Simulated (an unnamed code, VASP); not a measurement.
**Cross-check of SnSe between VASP and the unnamed code**

Wanted: the spread between two codes on one cell, functional and k mesh. The cell is generated by rule, not measured, and may not be a known phase. The cell is taken from a series of runs on this material, whose earlier steps may have relaxed, scaled, displaced or heated it; both programs get it as it stands.

Method: plane waves, with VASP 6.6.1 beside it; PBEsol, in the unnamed code.

## (1) Set-up

The structure is orthorhombic, space group Pna2_1 (No. 33). The conventional cell has a = 8.700 Å, b = 5.023 Å, c = 5.993 Å, α = 90.00°, β = 90.00°, γ = 90.00°. Nearest to Sn lie 5 Se at 2.74 to 3.07 Å. Se has 5 Sn at 2.74 to 3.07 Å nearest. Farther neighbours and most contacts between anions are not listed.

Coordinates:

```cif
data_structure
_symmetry_space_group_name_H-M 'Pna2_1'
_symmetry_Int_Tables_number 33
_cell_length_a 8.6996
_cell_length_b 5.0227
_cell_length_c 5.9931
_cell_angle_alpha 90.000
_cell_angle_beta 90.000
_cell_angle_gamma 90.000
_cell_volume 261.87
loop_
_atom_site_label
_atom_site_type_symbol
_atom_site_symmetry_multiplicity
_atom_site_Wyckoff_symbol
_atom_site_fract_x
_atom_site_fract_y
_atom_site_fract_z
_atom_site_occupancy
Sn1 Sn 4 a 0.16667 0.44727 0.05668 1
Se1 Se 4 a 0.16667 0.41041 0.56832 1
```

## (2) VASP: single point, PBEsol, pair 1

With cell and atoms fixed, the geometry can't cause a difference; cores, projectors, grids and the points listed under the comparison can.

Lines of VASP's logs that name or quote its potential files are left out.

INCAR

```
SYSTEM = SnSe
PREC = Accurate
ENCUT = 500
EDIFF = 1E-06
NELM = 120
ISMEAR = 0
SIGMA = 0.02
LREAL = .FALSE.
ALGO = Normal
GGA = PS
NBANDS = 49
LORBIT = 11
LWAVE = .FALSE.
LCHARG = .FALSE.
ISIF = 2
LASPH = .TRUE.
GGA_COMPAT = .FALSE.
EFERMI = MIDGAP
KPAR = 2
```

POSCAR

```
SnSe
1.0
   -5.0227379364      0.0000000000      0.0000000000
    0.0000000000      0.0000000000     -5.9930844307
    0.0000000000     -8.6996372990      0.0000000000
Sn Se
4 4
Direct
    0.4472672558      0.0566756714      0.1666666667
    0.0527327442      0.0566756714      0.6666666667
    0.9472672558      0.5566756714      0.3333333333
    0.5527327442      0.5566756714      0.8333333333
    0.4104074300      0.5683243286      0.1666666667
    0.0895925700      0.5683243286      0.6666666667
    0.9104074300      0.0683243286      0.3333333333
    0.5895925700      0.0683243286      0.8333333333
```

KPOINTS

```
Automatic mesh
0
Gamma
6 6 4
0 0 0
```

Potentials, in the order of the species: Sn_d and Se (PBE family, release 64).

Command:

```console
mpirun -np 2 vasp_std
```

Numbers of over 12 decimals in the logs are rounded to 6 here.

The log of the run:

```text
[banner, memory and clock lines left out]
running    2 mpi-ranks, on    1 nodes
 distrk:  each k-point on    1 cores,    2 groups
 distr:  one band on    1 cores,    1 groups

 POSCAR found type information on POSCAR SnSe
 POSCAR found :  2 types and       8 ions
|                                                                             |
|               ----> ADVICE to this user running VASP <----                  |
|                                                                             |
|     You enforced a specific xc type in the INCAR file but a different       |
|     [... a line on the potential file left out ...]
|     I HOPE YOU KNOW WHAT YOU ARE DOING!                                     |
|                                                                             |

 LDA part: xc-table for (Slater+PW92), standard interpolation
 POSCAR, INCAR and KPOINTS ok, starting setup
 FFT: planning ... GRIDC
 FFT: planning ... GRID_SOFT
 FFT: planning ... GRID
 WAVECAR not read
 entering main loop
       N       E                     dE             d eps       ncg     rms          rms(c)
DAV:   1     0.835869730647E+03    0.83587E+03   -0.35833E+04  4921   0.190E+03
DAV:   2     0.109021226649E+03   -0.72685E+03   -0.70631E+03  4728   0.541E+02
DAV:   3    -0.257148160550E+02   -0.13474E+03   -0.12876E+03  5618   0.197E+02
DAV:   4    -0.352676329598E+02   -0.95528E+01   -0.93443E+01  5553   0.521E+01
DAV:   5    -0.356134307955E+02   -0.34580E+00   -0.34430E+00  5716   0.103E+01    0.651E+00
DAV:   6    -0.347191361264E+02    0.89429E+00   -0.17978E+00  6370   0.593E+00    0.396E+00
DAV:   7    -0.346993501398E+02    0.19786E-01   -0.57447E-01  6124   0.243E+00    0.159E+00
DAV:   8    -0.346969823180E+02    0.23678E-02   -0.68365E-02  6184   0.153E+00    0.305E-01
DAV:   9    -0.346964160711E+02    0.56625E-03   -0.12967E-02  6017   0.628E-01    0.107E-01
DAV:  10    -0.346969115509E+02   -0.49548E-03   -0.13313E-03  5625   0.182E-01    0.492E-02
DAV:  11    -0.346972151491E+02   -0.30360E-03   -0.51242E-04  5941   0.885E-02    0.161E-02
DAV:  12    -0.346972287686E+02   -0.13620E-04   -0.33566E-05  5116   0.253E-02    0.778E-03
DAV:  13    -0.346972344868E+02   -0.57182E-05   -0.87631E-06  4546   0.114E-02    0.209E-03
DAV:  14    -0.346972350244E+02   -0.53760E-06   -0.99402E-07  3753   0.636E-03
   1 F= -.34697235E+02 E0= -.34697235E+02  d E =-.175650E-48
```

From OUTCAR (step 2):

```text
ion  position               nearest neighbor table
   1  0.447  0.057  0.167-   7 2.74   5 2.93   8 2.99   7 3.06   5 3.07
   2  0.053  0.057  0.667-   8 2.74   6 2.93   7 2.99   8 3.06   6 3.07
   3  0.947  0.557  0.333-   5 2.74   7 2.93   6 2.99   5 3.06   7 3.07
   4  0.553  0.557  0.833-   6 2.74   8 2.93   5 2.99   6 3.06   8 3.07
   5  0.410  0.568  0.167-   3 2.74   1 2.93   4 2.99   3 3.06   1 3.07
   6  0.090  0.568  0.667-   4 2.74   2 2.93   3 2.99   4 3.06   2 3.07
   7  0.910  0.068  0.333-   1 2.74   3 2.93   2 2.99   1 3.06   3 3.07
   8  0.590  0.068  0.833-   2 2.74   4 2.93   1 2.99   2 3.06   4 3.07

  LATTYP: Found a simple orthorhombic cell.
 ALAT       =     5.0227379364
 B/A-ratio  =     1.1931907471
 C/A-ratio  =     1.7320508076

 Subroutine GETGRP returns: Found  4 space group operations
 (whereof  1 operations were pure point group operations)

The static configuration has the point symmetry C_1 .
 The point group associated with its full space group is C_2v.

 Found     48 irreducible k-points:

   k-points           NKPTS =     48   k-points in BZ     NKDIM =     48   number of bands    NBANDS=     49

   dimension x,y,z NGX =    40 NGY =   48 NGZ =   64
   dimension x,y,z NGXF=    80 NGYF=   96 NGZF=  128

   ENCUT  =  500.0 eV  36.75 Ry    6.06 a.u.   9.16 10.93 15.86*2*pi/ulx,y,z

   NELECT =      80.0000    total number of electrons

 k-points in reciprocal lattice and weights: Automatic mesh
   0.00000000  0.00000000  0.00000000       0.007
   0.16666667  0.00000000  0.00000000       0.014
   0.33333333  0.00000000  0.00000000       0.014
   0.50000000  0.00000000  0.00000000       0.007
   0.00000000  0.16666667  0.00000000       0.014
   0.16666667  0.16666667  0.00000000       0.028
   0.33333333  0.16666667  0.00000000       0.028
   0.50000000  0.16666667  0.00000000       0.014
   0.00000000  0.33333333  0.00000000       0.014
[...]
0.33333333  0.50000000  0.50000000       0.014
   0.50000000  0.50000000  0.50000000       0.007

 average (electrostatic) potential at core
       1-103.0861       2-103.0861       3-103.0861       4-103.0861       5 -54.3079
       6 -54.3079       7 -54.3079       8 -54.3079

 E-fermi :   4.2826

 k-point     1 :       0.0000    0.0000    0.0000
  band No.  band energies     occupation
    ...
     36       1.4792      2.00000
     37       1.5626      2.00000
     38       1.5848      2.00000
     39       1.7940      2.00000
     40       2.9194      2.00000
     41       4.8456      0.00000
     42       4.8466      0.00000
     43       5.9555      0.00000
     44       6.0257      0.00000
     45       6.6430      0.00000
    ...

 k-point     2 :       0.1667    0.0000    0.0000
  band No.  band energies     occupation
    ...
     36       1.3999      2.00000
     37       1.6573      2.00000
     38       2.0092      2.00000
     39       2.3452      2.00000
     40       3.1641      2.00000
     41       5.0040      0.00000
     42       5.0323      0.00000
     43       5.7615      0.00000
     44       6.0106      0.00000
     45       6.8476      0.00000
    ...

 k-point     3 :       0.3333    0.0000    0.0000
  band No.  band energies     occupation
    ...
     36       1.2928      2.00000
     37       1.6307      2.00000
     38       2.6050      2.00000
     39       3.2210      2.00000
     40       3.3580      2.00000
     41       5.1157      0.00000
     42       5.4362      0.00000
     43       6.0808      0.00000
     44       6.5555      0.00000
     45       6.7840      0.00000
    ...

  Total       -0.9278679     -1.2891024     -0.6563571      0.0000000      0.0000000      0.0000000
  in kB       -5.6768141     -7.8868927     -4.0156766      0.0000000      0.0000000      0.0000000
  external PRESSURE =      -5.8597945 kB  Pullay stress =       0.0000000 kB

  energy-cutoff  :      500.00
  volume of cell :      261.87
      direct lattice vectors                 reciprocal lattice vectors
    -5.022737936  0.000000000  0.000000000    -0.199094600  0.000000000  0.000000000
     0.000000000  0.000000000 -5.993084431     0.000000000  0.000000000 -0.166858987
     0.000000000 -8.699637299  0.000000000     0.000000000 -0.114947321  0.000000000

 POSITION                                       TOTAL-FORCE (eV/Angst)
 -----------------------------------------------------------------------------------
     -2.24651     -1.44994     -0.33966         0.147798      0.201886     -0.008805
     -0.26486     -5.79976     -0.33966        -0.147798      0.201886     -0.008805
     -4.75788     -2.89988     -3.33620         0.147798     -0.201886     -0.008805
     -2.77623     -7.24970     -3.33620        -0.147798     -0.201886     -0.008805
     -2.06137     -1.44994     -3.40602        -0.154192      0.214064      0.008805
     -0.45000     -5.79976     -3.40602         0.154192      0.214064      0.008805
     -4.57274     -2.89988     -0.40947        -0.154192     -0.214064      0.008805
     -2.96137     -7.24970     -0.40947         0.154192     -0.214064      0.008805
 -----------------------------------------------------------------------------------
    total drift:                                0.000000     -0.000003      0.000599

  FREE ENERGIE OF THE ION-ELECTRON SYSTEM (eV)
  ---------------------------------------------------
  free  energy   TOTEN  =       -34.6972350244 eV

  energy  without entropy=      -34.6972350244  energy(sigma->0) =      -34.69723502

 total charge
# of ion       s       p       d       tot
------------------------------------------
    1        1.382   0.699   9.985  12.066
    2        1.382   0.699   9.985  12.066
    3        1.382   0.699   9.985  12.066
    4        1.382   0.699   9.985  12.066
    5        1.482   2.290   0.023   3.795
    6        1.482   2.290   0.023   3.795
    7        1.482   2.290   0.023   3.795
    8        1.482   2.290   0.023   3.795
--------------------------------------------------
tot         11.457  11.956  40.030  63.443

[... 3 further parts left out ...]
```

The run ends at a pressure of -0.59 GPa, with forces up to 0.26 eV/Å.

## (3) the unnamed code: single point, PBEsol, pair 1

The unnamed code runs on its default PAW (the set named soft_2) files.

The same cell, functional, mesh and smearing now go to the unnamed code, which takes its cutoff from its data sets.

input.yaml

```yaml
crystal:
  lattice:
    - [-5.0227379364, 0.0, 0.0]
    - [0.0, 0.0, -5.9930844307]
    - [0.0, -8.699637299, 0.0]
  atoms:
    - { symbol: Sn, position: [0.4472672558, 0.0566756714, 0.1666666667] }
    - { symbol: Sn, position: [0.0527327442, 0.0566756714, 0.6666666667] }
    - { symbol: Sn, position: [0.9472672558, 0.5566756714, 0.3333333333] }
    - { symbol: Sn, position: [0.5527327442, 0.5566756714, 0.8333333333] }
    - { symbol: Se, position: [0.41040743, 0.5683243286, 0.1666666667] }
    - { symbol: Se, position: [0.08959257, 0.5683243286, 0.6666666667] }
    - { symbol: Se, position: [0.91040743, 0.0683243286, 0.3333333333] }
    - { symbol: Se, position: [0.58959257, 0.0683243286, 0.8333333333] }
kpoints:
  mp_grid: { grid: [6, 6, 4] }
hamiltonian:
  xc: pbesol
scf:
  occupations: { method: gaussian, width: 0.02 }
output:
  forces: true
  stress: true
  eigenvalues: true
```

Command:

```console
dft run input.yaml --threads 4 --pin off --max-ram 7168MiB --backend cpu --events-out ev --progress --plain --runs-dir out
```

The log of the run:

```text
Engine: dft, aarch64-unknown-linux-gnu
Pseudopotentials: kind: paw
Pseudopotential: Sn, paw, valence charge 14, recommended cutoff 420 eV (normal), Sn.paw
Pseudopotential: Se, paw, valence charge 16, recommended cutoff 420 eV (normal), Se.paw
Functional definition: PBEsol
  exchange = pbesol_x
  correlation = pbesol_c
Crystal: 8 atoms, lattice volume = 261.874 Å³
Basis set: ecut = 420 eV, 5149 PW (Γ), exchange–correlation on 72×90×120 points (8 copies of the dense FFT grid, shifted against one another)
Bands: 72, of which v1, the nominal top of the filled ones, is band 60 counted from 1 (59 counted from 0)
Symmetry: 4 space group operations
Space group: Pna21 (ITA 33), of the structure as read, at distance tolerance 6.4e-5 Å
k-points: 48 of 144 (time reversal used)
Non-local potential: Sn, projectors of the file, l = 0: 2, l = 1: 2, l = 2: 2, l = 3: 2
Non-local potential: Se, projectors of the file, l = 0: 2, l = 1: 2, l = 2: 3, l = 3: 1
PAW form: soft (Blöchl's): semilocal exchange-correlation on the pseudo side does not see the compensation charge
PAW frozen core: Sn, regenerated for the run's functional, and the local potential with it (the file was generated under x = pbe(κ = 0.804, μ = 0.219515), c = pbe(β = 0.066725))
PAW frozen core: Se, regenerated for the run's functional, and the local potential with it (the file was generated under x = pbe(κ = 0.804, μ = 0.219515), c = pbe(β = 0.066725))
PAW one-centre angular grid: Sn, 590 points (default); XC on 64 Gauss nodes
PAW one-centre angular grid: Se, 590 points (default); XC on 64 Gauss nodes
Initial density: superposition of atomic densities (neutral atoms: chi_scale 0, normalization atom), corrected by the library's trained network
Initial wavefunctions: pseudopotential atomic-orbital guess
Functional: x = pbesol(κ = 0.804, μ = 0.123457), c = pbesol(β = 0.046)
SCF iter   1: F=—  HF=-45498.210248 eV  |F-HF|=—  |Δ(HF+E_count)|=         —  Δρ=2.03e-3  dr2=8.71e-3  ethr=1.77e-3  ⟨swp⟩=6.4  Hψ=12893  notcnv=0  defer=7
preconditioner: auto → Resta (q_TF=auto, 2.396 Å⁻¹)  ε∞=2.6  [insulator: Δε(μ)=0.405 eV  Ē_g=16.294 eV  σ=0.020 eV  W_gap=1.00  n_scr=52 (ndim 8)  ℏωp=20.5 eV  f_vac=0.148  D(μ)=0.00/eV (n_scr^D=0)  ε∞_Penn≈2.6]
SCF iter   2: F=—  HF=-45498.205299 eV  |F-HF|=—  |Δ(HF+E_count)|=   4.95e-3  Δρ=1.12e-3  dr2=2.38e-3  ethr=7.26e-6  ⟨swp⟩=3.0  Hψ=7165  notcnv=0  defer=282
SCF iter   3: F=—  HF=-45498.205785 eV  |F-HF|=—  |Δ(HF+E_count)|=   4.86e-4  Δρ=3.03e-4  dr2=3.89e-4  ethr=1.98e-6  ⟨swp⟩=2.0  Hψ=5388  notcnv=0  defer=138
automatic band count: iteration 3 solves 69 bands in place of 72: the levels show a gap, and the empty bands left out lie too high to hold charge; the band table lists the bands solved (type scf.n_extra_bands for more)
SCF iter   4: F=—  HF=-45498.205780 eV  |F-HF|=—  |Δ(HF+E_count)|=   4.12e-6  Δρ=1.27e-4  dr2=6.88e-5  ethr=3.24e-7  ⟨swp⟩=3.0  Hψ=6054  notcnv=0  defer=138
SCF iter   5: F=—  HF=-45498.205811 eV  |F-HF|=—  |Δ(HF+E_count)|=   3.10e-5  Δρ=4.46e-5  dr2=5.85e-6  ethr=5.73e-8  ⟨swp⟩=2.0  Hψ=5094  notcnv=0  defer=138
SCF iter   6: F=—  HF=-45498.205811 eV  |F-HF|=—  |Δ(HF+E_count)|=   7.15e-7  Δρ=1.28e-5  dr2=6.78e-7  ethr=4.88e-9  ⟨swp⟩=2.0  Hψ=6054  notcnv=0  defer=138
SCF iter   7: F=-45498.205812 eV  HF=-45498.205811 eV  |F-HF|=1.18e-7  |Δ(HF+E_count)|=   7.11e-7  Δρ=5.39e-6  dr2=9.78e-8  ethr=8.33e-11  ⟨swp⟩=7.5  Hψ=15159  notcnv=0
SCF 1 converged in 7 iterations: F = -45498.205812 eV  dr2 = 9.78e-8
  greatest PAW one-centre occupation: 1.000 electrons in one spin orbital (limit 2), on the Se atom at site 7 (counted from 0), in its partial waves of l = 2
SCF converged after 7 iterations
Free energy (F): -45498.205812 eV
Harris-Foulkes:  -45498.205811 eV  (|F-HF|=1.18e-7)
Internal energy: -45498.205812 eV  (E = F + TS)
E sigma→0 (E₀):  -45498.205812 eV
Fermi energy:    7.185882 eV
--- Per-component energies (eV) ---
  E_band       = -2177.604129
  E_kinetic    = 1213.651733
  E_local      = -15591.188238  (includes V_loc(G=0)·N_el)
  E_nonlocal   = -2495.005953
  E_hartree    = 7998.932692
  E_xc         = -1931.705964
  E_vxc        = -779.927110  (∫ρ·V_xc dr)
  E_paw        = -23716.437316  (= ΣΔE_a)
  E_vpaw       = -522.963420  (= ΣTr[D̂ρ^β])
  E_aug_tail   = -0.002405  (compensation charges beyond the density's cutoff)
  E_ewald      = -10981.623522
  E_core_change = 5.173161  (= ΣΔE_core)
  E_smearing   = -0.000000  (= −TS)
  E_closure    = 0.000000  (closes the sum)
  Σ components = -45498.205812   (vs F -45498.205812, Δ=0.00e0)
--- Forces (eV/Å), atoms counted from 1 ---
  atom   1  Sn     0.14083488     0.19809147    -0.00581302
  atom   2  Sn    -0.14083488     0.19809147    -0.00581302
  atom   3  Sn     0.14083488    -0.19809147    -0.00581302
  atom   4  Sn    -0.14083488    -0.19809147    -0.00581302
  atom   5  Se    -0.14798125     0.21015413     0.00581399
  atom   6  Se     0.14798125     0.21015413     0.00581399
  atom   7  Se    -0.14798125    -0.21015413     0.00581399
  atom   8  Se     0.14798125    -0.21015413     0.00581399
  max |Σ_I F_I| component: 3.86e-6 eV/Å
--- Stress (GPa, compression-positive) ---
       -0.605924       0.000000       0.000000
        0.000000      -0.800307       0.000000
        0.000000       0.000000      -0.427130
  P = ⅓ Tr σ = -0.6111 GPa (-6.111 kbar)
--- Band table (eV; the first three rows and the last of 48) ---
  k-point 0: bands = [... 56 lower, 4.4677, 4.4898, 4.6989, 5.8234, 7.7530, 7.7561, 8.8580, 8.9356, ... 5 higher]
  k-point 1: bands = [... 56 lower, 4.3922, 4.4213, 5.0093, 5.7430, 7.6995, 7.9438, 8.8817, 9.0021, ... 5 higher]
  k-point 2: bands = [... 56 lower, 4.3560, 4.3560, 5.4675, 5.4675, 7.8708, 7.8708, 8.9305, 8.9305, ... 5 higher]
  k-point 47: bands = [... 56 lower, 6.1722, 6.1722, 6.2151, 6.2151, 7.6995, 7.6995, 7.8126, 7.8126, ... 5 higher]
```

Wall time 39 s (4 threads of Arm Neoverse N1, shared host).

The column dr2 measures how far the density is from self-consistency, as an energy; F and HF (Harris–Foulkes) agree once it is small.

The run ends at a pressure of -0.61 GPa, with forces up to 0.26 eV/Å.

## (4) Side by side

Known differences besides the potentials themselves: the data sets hold 120 valence electrons in the unnamed code (on its default PAW (the set named soft_2) files) and 80 in VASP; the cutoff is 420 eV in the unnamed code and 500 eV in VASP; the unnamed code makes its cores anew for this functional, VASP keeps those of its PBE data sets. Total energies have different zeros and are not compared.

Compared:

| quantity | unnamed code | VASP | difference |
| --- | --- | --- | --- |
| pressure (GPa) | -0.61 | -0.59 | -0.03 |
| gap on the k mesh (eV) | 0.414 | 0.410 | +0.004 |

Forces (eV/Å; atoms numbered as in POSCAR):

| atom | unnamed code x, y, z | VASP x, y, z |
| --- | --- | --- |
| Sn1 | 0.141, 0.198, -0.006 | 0.148, 0.202, -0.009 |
| Sn2 | -0.141, 0.198, -0.006 | -0.148, 0.202, -0.009 |
| Sn3 | 0.141, -0.198, -0.006 | 0.148, -0.202, -0.009 |
| Sn4 | -0.141, -0.198, -0.006 | -0.148, -0.202, -0.009 |
| Se5 | -0.148, 0.210, 0.006 | -0.154, 0.214, 0.009 |
| Se6 | 0.148, 0.210, 0.006 | 0.154, 0.214, 0.009 |
| Se7 | -0.148, -0.210, 0.006 | -0.154, -0.214, 0.009 |
| Se8 | 0.148, -0.210, 0.006 | 0.154, -0.214, 0.009 |

The forces differ by 4.7 meV/Å r.m.s., which is 3.2 % of the r.m.s. force of 0.149 eV/Å (both taken over all components). A gap on the mesh is an upper bound, since the band edges may lie between its points.

(Part 1 of 2 ends here.)

[Lines on the potential files, build, host, timing and source positions are cut from VASP's logs without a mark.]

[Logs are printed without paths, hosts, clocks, repeated set-up lines and the standing remarks that a program may print on its own settings, such as how far it seeks lower states.]

[Hosts, paths, dates, database ids (printed as entryN), source tags and the programs' standing remarks are cut or masked in the printed files.]

[VASP runs that did not converge can be left out without a line of their own.]
